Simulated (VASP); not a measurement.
# CsBa3 (Fm-3m) in VASP: notebook

Runs on CsBa3. Level: r2SCAN. Tasks: single point.

Everything below comes from runs of VASP 6.6.1. Logs are shortened: lines on timing, memory, paths and dates and some standing lists are left out, and cuts for length are marked.

## Step 1: The cell of the first run

The structure is cubic, space group Fm-3m (No. 225). Conventional cell: a = 10.670 Å, b = 10.670 Å, c = 10.670 Å, α = 90.00°, β = 90.00°, γ = 90.00°.

## Step 2: Single point, r2SCAN

POSCAR reads:

```
CsBa3
1.0
    0.0000000000      5.3348986991      5.3348986991
    5.3348986991      0.0000000000      5.3348986991
    5.3348986991      5.3348986991      0.0000000000
Cs Ba
1 3
Direct
    0.0000000000      0.0000000000      0.0000000000
    0.5000000000      0.5000000000      0.5000000000
    0.2500000000      0.2500000000      0.2500000000
    0.7500000000      0.7500000000      0.7500000000
```

INCAR.step1 reads:

```
SYSTEM = CsBa3
PREC = Accurate
ENCUT = 520
ISMEAR = 1
SIGMA = 0.1
LREAL = .FALSE.
LASPH = .TRUE.
NELM = 80
NBANDS = 28
GGA = PE
ALGO = Normal
EDIFF = 1E-4
LWAVE = .TRUE.
LCHARG = .FALSE.
```

INCAR.step2 reads:

```
SYSTEM = CsBa3
PREC = Accurate
ENCUT = 520
EDIFF = 1E-6
ISMEAR = 1
SIGMA = 0.1
LREAL = .FALSE.
LASPH = .TRUE.
NELM = 80
ALGO = Normal
ISIF = 2
LWAVE = .FALSE.
LCHARG = .TRUE.
METAGGA = R2SCAN
LMIXTAU = .TRUE.
LELF = .TRUE.
LVHAR = .TRUE.
NBANDS = 28
ISTART = 1
```

KPOINTS reads:

```
regular mesh
0
G
  4 4 4
  0 0 0
```

Potentials or basis: VASP PAW PBE potentials, release 64 (Cs_sv, Ba_sv).

Command:

```bash
> cat potpaw_PBE.64/Cs_sv/POTCAR potpaw_PBE.64/Ba_sv/POTCAR > POTCAR
> cp INCAR.step1 INCAR
> mpirun -np 1 vasp_std > vasp.out
> cp INCAR.step2 INCAR
> mpirun -np 1 vasp_std > vasp.out
```

OUTCAR:

```text
SYSTEM = CsBa3
   PREC = Accurate
   ENCUT = 520
   EDIFF = 1E-6
   ISMEAR = 1
   LREAL = .FALSE.
   LASPH = .TRUE.
   NELM = 80
   ISIF = 2
   METAGGA = R2SCAN
   ISTART = 1

 ion  position               nearest neighbor table
   1  0.000  0.000  0.000-
   2  0.500  0.500  0.500-   3 4.62   3 4.62   3 4.62   3 4.62   4 4.62   4 4.62   4 4.62   4 4.62

   3  0.250  0.250  0.250-   2 4.62   2 4.62   2 4.62   2 4.62
   4  0.750  0.750  0.750-   2 4.62   2 4.62   2 4.62   2 4.62

  LATTYP: Found a face centered cubic cell.
 ALAT       =    10.6697973982

  Lattice vectors:

 A1 = (   0.0000000000,   5.3348986991,   5.3348986991)
 A2 = (   5.3348986991,   0.0000000000,   5.3348986991)
 A3 = (   5.3348986991,   5.3348986991,   0.0000000000)

Analysis of symmetry for initial positions (statically):
=====================================================================
 Subroutine PRICEL returns:
 Original cell was already a primitive cell.

 Routine SETGRP: Setting up the symmetry group for a
 face centered cubic supercell.

 Subroutine GETGRP returns: Found 48 space group operations
 (whereof 48 operations were pure point group operations)
 out of a pool of 48 trial point group operations.

The static configuration has the point symmetry O_h .

Analysis of symmetry for dynamics (positions and initial velocities):
=====================================================================
 Subroutine PRICEL returns:
 Original cell was already a primitive cell.

 Routine SETGRP: Setting up the symmetry group for a
 face centered cubic supercell.

 Subroutine GETGRP returns: Found 48 space group operations
 (whereof 48 operations were pure point group operations)
 out of a pool of 48 trial point group operations.

The dynamic configuration has the point symmetry O_h .

 Subroutine INISYM returns: Found 48 space group operations
 (whereof 48 operations are pure point group operations),
 and found     1 'primitive' translations

----------------------------------------------------------------------------------------

                                     Primitive cell

  volume of cell :     303.6746

[... 68 lines left out ...]
   ICHARG =      0    charge: 1-file 2-atom 10-const
   ISPIN  =      1    spin polarized calculation?
   LNONCOLLINEAR =      F non collinear calculations
   LSORBIT =      F    spin-orbit coupling
   LASPH  =      T    aspherical Exc in radial PAW
   ENCUT  =  520.0 eV  38.22 Ry    6.18 a.u.  14.03 14.03 14.03*2*pi/ulx,y,z
   NELM   =     80;   NELMIN=  2; NELMDL=  0     # of ELM steps
   EDIFF  = 0.1E-05   stopping-criterion for ELM
   LREAL  =      F    real-space projection
   EDIFFG = 0.1E-04   stopping-criterion for IOM
   NSW    =      0    number of steps for IOM
   IBRION =     -1    ionic relax: 0-MD 1-quasi-New 2-CG
   NFREE  =      0    steps in history (QN), initial steepest desc. (CG)
   ISIF   =      2    stress and relaxation
   ISYM   =      2    0-nonsym 1-usesym 2-fastsym
   POTIM  = 0.5000    time-step for ionic-motion
   TEBEG  =    0.0;   TEEND  =   0.0 temperature during run
   PSTRESS=    0.0 pullay stress
   NELECT =      39.0000    total number of electrons
   NUPDOWN=      -1.0000    fix difference up-down
   EMIN   =  10.00;   EMAX   =-10.00  energy-range for DOS
   EFERMI =   0.00;   METHOD = LEGACY
   ISMEAR =     1;   SIGMA  =   0.10  broadening in eV -4-tet -1-fermi 0-gaus
   EFERMI_NEDOS =   21; number of points for ismear=-14 and -15
   IALGO  =     38    algorithm
   IMIX   =      4    mixing-type and parameters
     AMIX     =   0.40;   BMIX     =  1.00
     AMIX_MAG =   1.60;   BMIX_MAG =  1.00
  volume/ion in A,a.u.               =      75.92       512.32
  Fermi-wavevector in a.u.,A,eV,Ry     =   0.825962  1.560842  9.282080  0.682214
  Thomas-Fermi vector in A             =   1.937912
   LORBIT       =      0    0 simple, 1 ext, 2 COOP (PROOUT), +10 PAW based schemes
   METAGGA = R2SCAN    functional components
   LHFCALC =     F    Hartree Fock is set to
   AEXX    =    0.0000 exact exchange contribution
   IVDW    =     0    specifies the selected vdW correction
   LEPSILON=     F    determine dielectric tensor
   LRPA    =     F    only Hartree local field effects (RPA)
 non-spin polarized calculation
 Methfessel and Paxton  Order N= 1 SIGMA  =   0.10
  energy-cutoff  :      520.00
  volume of cell :      303.67
 maximum number of plane-waves:      8210
   NGX = 29   NGY = 29   NGZ = 29

 number of electron      38.9999998 magnetization

 Free energy of the ion-electron system (eV)
  ---------------------------------------------------
  ext. energy  EPLUGINS =         0.00000000
  ---------------------------------------------------
  free energy    TOTEN  =      -103.63010267 eV

  energy without entropy =     -103.61904310  energy(sigma->0) =     -103.62641614

 E-fermi :   1.1957     XC(G=0):  -7.1474

 val. band max:        1.1799367986   @ k =   0.2500   0.0000   0.0000
 cond. band min:       1.2148516076   @ k =   0.2500   0.2500   0.0000
 fundamental gap:      0.0349148090
 Fermi energy:         1.1957156405

 k-point     1 :       0.0000    0.0000    0.0000
  band No.  band energies     occupation
      1     -29.2460      2.00000
      2     -29.2412      2.00000
      3     -29.0751      2.00000
      4     -22.5111      2.00000
      5     -13.9844      2.00000
      6     -13.9844      2.00000
[... 237 lines left out ...]
     27       2.5779     -0.00000
     28       3.0123     -0.00000

------------------------ aborting loop because EDIFF is reached ----------------------------------------

  FORCE on cell =-STRESS in cart. coord.  units (eV):
  Direction    XX          YY          ZZ          XY          YZ          ZX
  --------------------------------------------------------------------------------------
  -------------------------------------------------------------------------------------
  Total        0.0147063      0.0147063      0.0147063     -0.0000000     -0.0000000      0.0000000
  in kB        0.0775901      0.0775901      0.0775901     -0.0000000     -0.0000000      0.0000000
  external PRESSURE =       0.0775901 kB  Pullay stress =       0.0000000 kB

 VOLUME and BASIS-vectors are now :
 -----------------------------------------------------------------------------
  energy-cutoff  :      520.00
  volume of cell :      303.67
      direct lattice vectors                 reciprocal lattice vectors
     0.000000000  5.334898699  5.334898699    -0.093722492  0.093722492  0.093722492
     5.334898699  0.000000000  5.334898699     0.093722492 -0.093722492  0.093722492
     5.334898699  5.334898699  0.000000000     0.093722492  0.093722492 -0.093722492

 POSITION                                       TOTAL-FORCE (eV/Angst)
 -----------------------------------------------------------------------------------
      0.00000      0.00000      0.00000        -0.000000     -0.000000     -0.000000
      5.33490      5.33490      5.33490        -0.000000     -0.000000     -0.000000
      2.66745      2.66745      2.66745         0.000000      0.000000      0.000000
      8.00235      8.00235      8.00235         0.000000     -0.000000     -0.000000
 -----------------------------------------------------------------------------------
    total drift:                               -0.000000      0.000000      0.000000

  FREE ENERGIE OF THE ION-ELECTRON SYSTEM (eV)
  ---------------------------------------------------
  free  energy   TOTEN  =      -103.6301026670 eV

  energy  without entropy=     -103.6190431006  energy(sigma->0) =     -103.62641614
```

OSZICAR.step1:

```text
N       E                     dE             d eps       ncg     rms          rms(c)
DAV:   1     0.310655255362E+03    0.31066E+03   -0.14847E+04   448   0.110E+03
DAV:   2     0.247989344091E+02   -0.28586E+03   -0.28084E+03   672   0.218E+02
DAV:   3    -0.469125456435E+01   -0.29490E+02   -0.29067E+02   592   0.727E+01
DAV:   4    -0.590978441294E+01   -0.12185E+01   -0.12116E+01   648   0.123E+01
DAV:   5    -0.593660824091E+01   -0.26824E-01   -0.26793E-01   596   0.199E+00    0.221E+00
DAV:   6    -0.592577405187E+01    0.10834E-01   -0.38873E-02   604   0.864E-01    0.129E+00
DAV:   7    -0.592520006080E+01    0.57399E-03   -0.53921E-02   568   0.109E+00    0.132E-01
DAV:   8    -0.592566268358E+01   -0.46262E-03   -0.27622E-03   620   0.275E-01    0.558E-02
DAV:   9    -0.592568235228E+01   -0.19669E-04   -0.27521E-04   444   0.626E-02
   1 F= -.59256824E+01 E0= -.59219600E+01  d E =-.111669E-01
```

Run time: 5.6 min. Hardware: 1 thread of Intel Xeon Platinum 8488C (Sapphire Rapids), shared host; peak memory 0.47 GiB.

Results:

```
Free energy            : -103.6301 eV
Pressure               : 0.0 GPa
Band gap on the k mesh : zero (an odd number of electrons rules out a gap without spin polarisation)
```

Caveat: the PAW data sets were made with another functional, which shifts forces and pressure a little; spin-orbit coupling is left out, which moves the levels of the heavy elements.

## Step 3: Single point, r2SCAN

POSCAR is that of step 2.

INCAR.step1 reads:

```
PREC = Accurate
ENCUT = 520
ISMEAR = 1
SIGMA = 0.1
LREAL = F
LASPH = T
NELM = 60
NBANDS = 28
GGA = PE
ALGO = Normal
EDIFF = 1E-4
LWAVE = T
LCHARG = F
```

INCAR.step2 reads:

```
PREC = Accurate
ENCUT = 520
EDIFF = 1E-6
ISMEAR = 1
SIGMA = 0.1
LREAL = F
LASPH = T
NELM = 60
ALGO = Normal
ISIF = 2
LWAVE = F
LCHARG = F
METAGGA = R2SCAN
LMIXTAU = T
NBANDS = 28
ISTART = 1
```

KPOINTS reads:

```
Automatic mesh
0
Gamma
  4 4 4
```

Potentials or basis: VASP PAW PBE potentials, release 64 (Cs_sv, Ba_sv).

Command:

```bash
> cat potpaw_PBE.64/Cs_sv/POTCAR potpaw_PBE.64/Ba_sv/POTCAR > POTCAR
> cp INCAR.step1 INCAR
> mpirun -np 1 vasp_std > vasp.out
> cp INCAR.step2 INCAR
> mpirun -np 1 vasp_std > vasp.out
```

OUTCAR:

```text
PREC = Accurate
   ENCUT = 520
   EDIFF = 1E-6
   ISMEAR = 1
   LREAL = F
   LASPH = T
   NELM = 60
   ISIF = 2
   METAGGA = R2SCAN
   ISTART = 1

 ion  position               nearest neighbor table
   1  0.000  0.000  0.000-
   2  0.500  0.500  0.500-   3 4.62   3 4.62   3 4.62   3 4.62   4 4.62   4 4.62   4 4.62   4 4.62

   3  0.250  0.250  0.250-   2 4.62   2 4.62   2 4.62   2 4.62
   4  0.750  0.750  0.750-   2 4.62   2 4.62   2 4.62   2 4.62
[... 427 lines left out ...]

  FORCE on cell =-STRESS in cart. coord.  units (eV):
  Direction    XX          YY          ZZ          XY          YZ          ZX
  --------------------------------------------------------------------------------------
  -------------------------------------------------------------------------------------
  Total        0.0147063      0.0147063      0.0147063     -0.0000000     -0.0000000      0.0000000
  in kB        0.0775901      0.0775901      0.0775901     -0.0000000     -0.0000000      0.0000000
  external PRESSURE =       0.0775901 kB  Pullay stress =       0.0000000 kB

 VOLUME and BASIS-vectors are now :
 -----------------------------------------------------------------------------
  energy-cutoff  :      520.00
  volume of cell :      303.67
      direct lattice vectors                 reciprocal lattice vectors
     0.000000000  5.334898699  5.334898699    -0.093722492  0.093722492  0.093722492
     5.334898699  0.000000000  5.334898699     0.093722492 -0.093722492  0.093722492
     5.334898699  5.334898699  0.000000000     0.093722492  0.093722492 -0.093722492

 POSITION                                       TOTAL-FORCE (eV/Angst)
 -----------------------------------------------------------------------------------
      0.00000      0.00000      0.00000        -0.000000     -0.000000     -0.000000
      5.33490      5.33490      5.33490        -0.000000     -0.000000     -0.000000
      2.66745      2.66745      2.66745         0.000000      0.000000      0.000000
      8.00235      8.00235      8.00235         0.000000     -0.000000     -0.000000
 -----------------------------------------------------------------------------------
    total drift:                               -0.000000      0.000000      0.000000

  FREE ENERGIE OF THE ION-ELECTRON SYSTEM (eV)
  ---------------------------------------------------
  free  energy   TOTEN  =      -103.6301026670 eV

  energy  without entropy=     -103.6190431006  energy(sigma->0) =     -103.62641614
```

OSZICAR.step1:

```text
N       E                     dE             d eps       ncg     rms          rms(c)
DAV:   1     0.310655255362E+03    0.31066E+03   -0.14847E+04   448   0.110E+03
DAV:   2     0.247989344091E+02   -0.28586E+03   -0.28084E+03   672   0.218E+02
DAV:   3    -0.469125456435E+01   -0.29490E+02   -0.29067E+02   592   0.727E+01
DAV:   4    -0.590978441294E+01   -0.12185E+01   -0.12116E+01   648   0.123E+01
DAV:   5    -0.593660824091E+01   -0.26824E-01   -0.26793E-01   596   0.199E+00    0.221E+00
DAV:   6    -0.592577405187E+01    0.10834E-01   -0.38873E-02   604   0.864E-01    0.129E+00
DAV:   7    -0.592520006080E+01    0.57399E-03   -0.53921E-02   568   0.109E+00    0.132E-01
DAV:   8    -0.592566268358E+01   -0.46262E-03   -0.27622E-03   620   0.275E-01    0.558E-02
DAV:   9    -0.592568235228E+01   -0.19669E-04   -0.27521E-04   444   0.626E-02
   1 F= -.59256824E+01 E0= -.59219600E+01  d E =-.111669E-01
```

Run time: 5.6 min. Hardware: 1 thread of Intel Xeon Platinum 8488C (Sapphire Rapids), shared host; peak memory 0.47 GiB.

Results:

* Free energy: -103.6301 eV
* Pressure: 0.0 GPa
* Band gap on the k mesh: zero (an odd number of electrons rules out a gap without spin polarisation)

Caveat: the PAW data sets were made with another functional, which shifts forces and pressure a little; spin-orbit coupling is left out, which moves the levels of the heavy elements.

## Step 4: Single point, r2SCAN

This run uses another cell than the first one, of 77.06 Å³/atom.

POSCAR reads:

```
CsBa3
1.0
    0.0000000000      5.3614409206      5.3614409206
    5.3614409206      0.0000000000      5.3614409206
    5.3614409206      5.3614409206      0.0000000000
Cs Ba
1 3
Direct
    0.0000000000      0.0000000000      0.0000000000
    0.5000000000      0.5000000000      0.5000000000
    0.2500000000      0.2500000000      0.2500000000
    0.7500000000      0.7500000000      0.7500000000
```

INCAR.step1 reads:

```
SYSTEM = CsBa3
PREC     = Accurate       ! precision mode
ENCUT    = 520            ! plane-wave cutoff, eV
ISMEAR   = 1              ! smearing method
SIGMA    = 0.1            ! smearing width, eV
LREAL    = .FALSE.        ! projectors in reciprocal space
LASPH    = .TRUE.         ! aspherical terms in the spheres
NELM     = 100            ! most SCF steps
NBANDS   = 28             ! bands
GGA      = PE             ! functional
ALGO     = Normal         ! electronic algorithm
EDIFF    = 1E-4           ! SCF threshold, eV
LWAVE    = .TRUE.         ! write WAVECAR
LCHARG   = .FALSE.        ! write CHGCAR
```

INCAR.step2 reads:

```
SYSTEM = CsBa3
PREC     = Accurate       ! precision mode
ENCUT    = 520            ! plane-wave cutoff, eV
EDIFF    = 1E-7           ! SCF threshold, eV
ISMEAR   = 1              ! smearing method
SIGMA    = 0.1            ! smearing width, eV
LREAL    = .FALSE.        ! projectors in reciprocal space
LASPH    = .TRUE.         ! aspherical terms in the spheres
NELM     = 100            ! most SCF steps
ALGO     = Normal         ! electronic algorithm
ISIF     = 2              ! what is computed and relaxed
LWAVE    = .FALSE.        ! write WAVECAR
LCHARG   = .FALSE.        ! write CHGCAR
METAGGA  = R2SCAN         ! meta-GGA
LMIXTAU  = .TRUE.       
NBANDS   = 28             ! bands
ISTART   = 1
```

KPOINTS reads:

```
regular mesh
0
G
  4 4 4
  0 0 0
```

Command:

```bash
> cat potpaw_PBE.64/Cs_sv/POTCAR potpaw_PBE.64/Ba_sv/POTCAR > POTCAR
> cp INCAR.step1 INCAR
> mpirun -np 1 vasp_std > vasp.out
> cp INCAR.step2 INCAR
> mpirun -np 1 vasp_std > vasp.out
```

Run time: 5.3 min. Hardware: 1 thread of Intel Xeon Platinum 8488C (Sapphire Rapids), shared host; peak memory 0.48 GiB.

The run converged. Its results:

| Property | Result |
| --- | --- |
| Free energy | -103.6295 eV |
| Pressure | -0.1 GPa |
| Band gap on the k mesh | zero (an odd number of electrons rules out a gap without spin polarisation) |

Levels at points of the mesh, in eV from the Fermi level:
```
           k point  band 15  band 16  band 17  band 18  band 19  band 20  band 21  band 22  band 23  band 24
(0.00, 0.00, 0.00)   -10.21   -10.21    -2.57    -0.20    -0.20     0.58     0.58     0.58     0.59     0.59
(0.50, 0.00, 0.00)   -10.21   -10.21    -1.37    -1.09     0.34     0.34     0.40     0.40     0.49     0.91
(0.50, 0.50, 0.00)   -10.21   -10.21    -0.95    -0.95    -0.67    -0.35     0.75     0.90     0.90     0.94
```

Caveat: the PAW data sets were made with another functional, which shifts forces and pressure a little; spin-orbit coupling is left out, which moves the levels of the heavy elements.

The gap in the log of VASP goes by the Fermi energy; the results here count the filled bands.